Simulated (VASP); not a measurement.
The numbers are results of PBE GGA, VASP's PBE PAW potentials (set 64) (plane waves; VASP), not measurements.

Input for VASP

**POSCAR**
```
LaAl
1
    0.0000000000     3.5082733954     3.5082733954
    3.5082733954     0.0000000000     3.5082733954
    3.5082733954     3.5082733954     0.0000000000
La Al
1 1
Direct
  0.0000000000   0.0000000000   0.0000000000
  0.2500000000   0.2500000000   0.2500000000
```

**INCAR**
```
! general
SYSTEM  = LaAl
PREC    = Accurate
ENCUT   = 400
LREAL   = F
LASPH   = T
ICHARG  = 11

! electronic loop
EDIFF   = 1E-7
NELM    = 100
ALGO    = Normal
LMAXMIX = 6

! smearing
ISMEAR  = 0
SIGMA   = 0.05

! functional
GGA     = PE

! output
LWAVE   = F
LCHARG  = F
LORBIT  = 11
```

### KPOINTS
```
k-points along high-symmetry lines
15
Line-mode
Reciprocal
  0.000000   0.000000   0.000000 ! GAMMA
 -0.500000  -0.500000   0.000000 ! X

 -0.500000  -0.500000   0.000000 ! X
 -0.375000  -0.375000   0.250000 ! U

 -0.375000   0.000000   0.375000 ! K
  0.000000   0.000000   0.000000 ! GAMMA

  0.000000   0.000000   0.000000 ! GAMMA
 -0.000000  -0.000000   0.500000 ! L

 -0.000000  -0.000000   0.500000 ! L
 -0.500000  -0.250000   0.250000 ! W

 -0.500000  -0.250000   0.250000 ! W
 -0.500000  -0.500000   0.000000 ! X
```

POTCAR, in this order: La Al (PBE.64 set). Program: vasp_std. Read from the step before: CHGCAR.

The run wrote:

OUTCAR:
```
 ion  position               nearest neighbor table
   1  0.000  0.000  0.000-   2 3.04   2 3.04   2 3.04   2 3.04
   2  0.250  0.250  0.250-   1 3.04   1 3.04   1 3.04   1 3.04
  LATTYP: Found a face centered cubic cell.
 ALAT       =     7.0165467908
 Subroutine PRICEL returns:
 Original cell was already a primitive cell.
 Subroutine GETGRP returns: Found 24 space group operations
The static configuration has the point symmetry T_d .
The dynamic configuration has the point symmetry T_d .
 Subroutine INISYM returns: Found 24 space group operations
   k-points           NKPTS =     90   k-points in BZ     NKDIM =     90   number of bands    NBANDS=     11
   number of dos      NEDOS =    301   number of ions     NIONS =      2
   total plane-waves  NPLWV =  32768
   dimension x,y,z NGX =    32 NGY =   32 NGZ =   32
   dimension x,y,z NGXF=    64 NGYF=   64 NGZF=   64
   ions per type =               1   1
   PREC   = accura    normal or accurate (medium, high low for compatibility)
   ISTART =      0    job   : 0-new  1-cont  2-samecut
   ICHARG =     11    charge: 1-file 2-atom 10-const
   ISPIN  =      1    spin polarized calculation?
   LNONCOLLINEAR =      F non collinear calculations
   LSORBIT =      F    spin-orbit coupling
   INIWAV =      1    electr: 0-lowe 1-rand  2-diag
   ENCUT  =  400.0 eV  29.40 Ry    5.42 a.u.   8.09  8.09  8.09*2*pi/ulx,y,z
   NELM   =    100;   NELMIN=  2; NELMDL= -5     # of ELM steps
   EDIFF  = 0.1E-06   stopping-criterion for ELM
   LREAL  =      F    real-space projection
   NLSPLINE    = F    spline interpolate recip. space projectors
   LMAXMIX     =    6 max onsite mixed and CHGCAR
   VOSKOWN=      0    Vosko Wilk Nusair interpolation
   EDIFFG = 0.1E-05   stopping-criterion for IOM
   NSW    =      0    number of steps for IOM
   NBLOCK =      1;   KBLOCK =      1    inner block; outer block
   IBRION =     -1    ionic relax: 0-MD 1-quasi-New 2-CG
   NFREE  =      0    steps in history (QN), initial steepest desc. (CG)
   ISIF   =      2    stress and relaxation
   ISYM   =      2    0-nonsym 1-usesym 2-fastsym
   TEIN   =    0.0    initial temperature
   TEBEG  =    0.0;   TEEND  =   0.0 temperature during run
   SMASS  =  -3.00    Nose mass-parameter (am)
   PSTRESS=    0.0 pullay stress
   NELECT =      14.0000    total number of electrons
   EFERMI =   0.00;   METHOD = LEGACY
   ISMEAR =     0;   SIGMA  =   0.05  broadening in eV -4-tet -1-fermi 0-gaus
   IALGO  =     38    algorithm
   LDIAG  =      T    sub-space diagonalisation (order eigenvalues)
   IMIX   =      4    mixing-type and parameters
     AMIX     =   0.40;   BMIX     =  1.00
     AMIX_MAG =   1.60;   BMIX_MAG =  1.00
     AMIN     =   0.10
   GGA     = PE    functional components
   VOSKOWN =     0    Vosko Wilk Nusair interpolation
   LHFCALC =     F    Hartree Fock is set to
   LHFONE  =     F    Hartree Fock one center treatment
   AEXX    =    0.0000 exact exchange contribution
   IVDW    =     0    specifies the selected vdW correction
   LEPSILON=     F    determine dielectric tensor
   LRPA    =     F    only Hartree local field effects (RPA)
  energy-cutoff  :      400.00
  volume of cell :       86.36
      direct lattice vectors                 reciprocal lattice vectors
     0.000000000  3.508273395  3.508273395    -0.142520250  0.142520250  0.142520250
     3.508273395  0.000000000  3.508273395     0.142520250 -0.142520250  0.142520250
     3.508273395  3.508273395  0.000000000     0.142520250  0.142520250 -0.142520250
 k-point     1 :   0.0000 0.0000 0.0000  plane waves:    1471
 k-point     2 :  -0.0357-0.0357 0.0000  plane waves:    1543
 k-point     3 :  -0.0714-0.0714 0.0000  plane waves:    1551
 k-point     4 :  -0.1071-0.1071 0.0000  plane waves:    1547
 k-point     5 :  -0.1429-0.1429 0.0000  plane waves:    1551
 k-point     6 :  -0.1786-0.1786 0.0000  plane waves:    1555
 k-point     7 :  -0.2143-0.2143 0.0000  plane waves:    1559
 k-point     8 :  -0.2500-0.2500 0.0000  plane waves:    1587
 k-point     9 :  -0.2857-0.2857 0.0000  plane waves:    1572
 k-point    10 :  -0.3214-0.3214 0.0000  plane waves:    1580
...
```

**OSZICAR**
```
       N       E                     dE             d eps       ncg     rms          rms(c)
DAV:   1     0.125493687953E+03    0.12549E+03   -0.39691E+03  1980   0.107E+03
DAV:   2     0.355495094108E+01   -0.12194E+03   -0.12041E+03  3092   0.209E+02
DAV:   3    -0.630979505305E+01   -0.98647E+01   -0.95409E+01  2567   0.875E+01
DAV:   4    -0.722751376300E+01   -0.91772E+00   -0.85623E+00  3768   0.249E+01
DAV:   5    -0.727022041239E+01   -0.42707E-01   -0.42439E-01  3221   0.497E+00
DAV:   6    -0.727459573335E+01   -0.43753E-02   -0.43721E-02  3733   0.159E+00
DAV:   7    -0.727477323123E+01   -0.17750E-03   -0.17744E-03  3080   0.304E-01
DAV:   8    -0.727479254863E+01   -0.19317E-04   -0.19315E-04  3688   0.113E-01
DAV:   9    -0.727479344580E+01   -0.89718E-06   -0.89659E-06  2992   0.208E-02
DAV:  10    -0.727479355132E+01   -0.10552E-06   -0.10576E-06  3501   0.821E-03
DAV:  11    -0.727479355522E+01   -0.38958E-08   -0.36843E-08  2328   0.156E-03
   1 F= -.72747936E+01 E0= -.72740601E+01  d E =-.146699E-02
```

**OUTCAR**
```
 val. band max:        3.3318135617   @ k =  -0.2143   0.0000   0.2143

 cond. band min:       3.3556782456   @ k =  -0.1429  -0.0714   0.4286



 k-point     1 :       0.0000    0.0000    0.0000
  band No.  band energies     occupation
      1     -29.6477      2.00000
      2     -13.3159      2.00000
      3     -13.3159      2.00000
      4     -13.3159      2.00000
      5      -1.7190      2.00000
      6       2.9305      2.00000
      7       2.9305      2.00000
      8       2.9305      2.00000
      9       4.7038      0.00000
     10       5.0497      0.00000
     11       5.0552      0.00000

 k-point     2 :      -0.0357   -0.0357    0.0000
  band No.  band energies     occupation
      1     -29.6477      2.00000
      2     -13.3175      2.00000
      3     -13.3165      2.00000
      4     -13.3165      2.00000
      5      -1.7043      2.00000
      6       2.9054      2.00000
      7       2.9403      2.00000
      8       2.9403      2.00000
      9       4.7156      0.00000
     10       5.0508      0.00000
     11       5.0539      0.00000

 k-point     3 :      -0.0714   -0.0714    0.0000
  band No.  band energies     occupation
      1     -29.6474      2.00000
      2     -13.3220      2.00000
      3     -13.3180      2.00000
      4     -13.3180      2.00000
      5      -1.6608      2.00000
      6       2.8352      2.00000
      7       2.9698      2.00000
      8       2.9698      2.00000
      9       4.7467      0.00000
     10       5.0100      0.00000
     11       5.0548      0.00000

 k-point     4 :      -0.1071   -0.1071    0.0000
  band No.  band energies     occupation
      1     -29.6470      2.00000
      2     -13.3293      2.00000
      3     -13.3206      2.00000
      4     -13.3206      2.00000
      5      -1.5898      2.00000
      6       2.7321      2.00000
      7       3.0189      2.00000
      8       3.0189      2.00000
      9       4.7834      0.00000
     10       4.9112      0.00000
...
```

The density is held fixed in this step, so its total energy and stress have no physical meaning. The crystal is a metal in this calculation: the "val. band max" and "cond. band min" are only the nearest levels below and above the Fermi level at the sampled points, not the edges of a gap. That Fermi level and the occupations come from the points of the path alone, not from a regular mesh.

The structure was generated: LaAl was put into the zinc blende type (F-43m), which need not be its known phase. It was relaxed first, which changed the volume by -21 %.
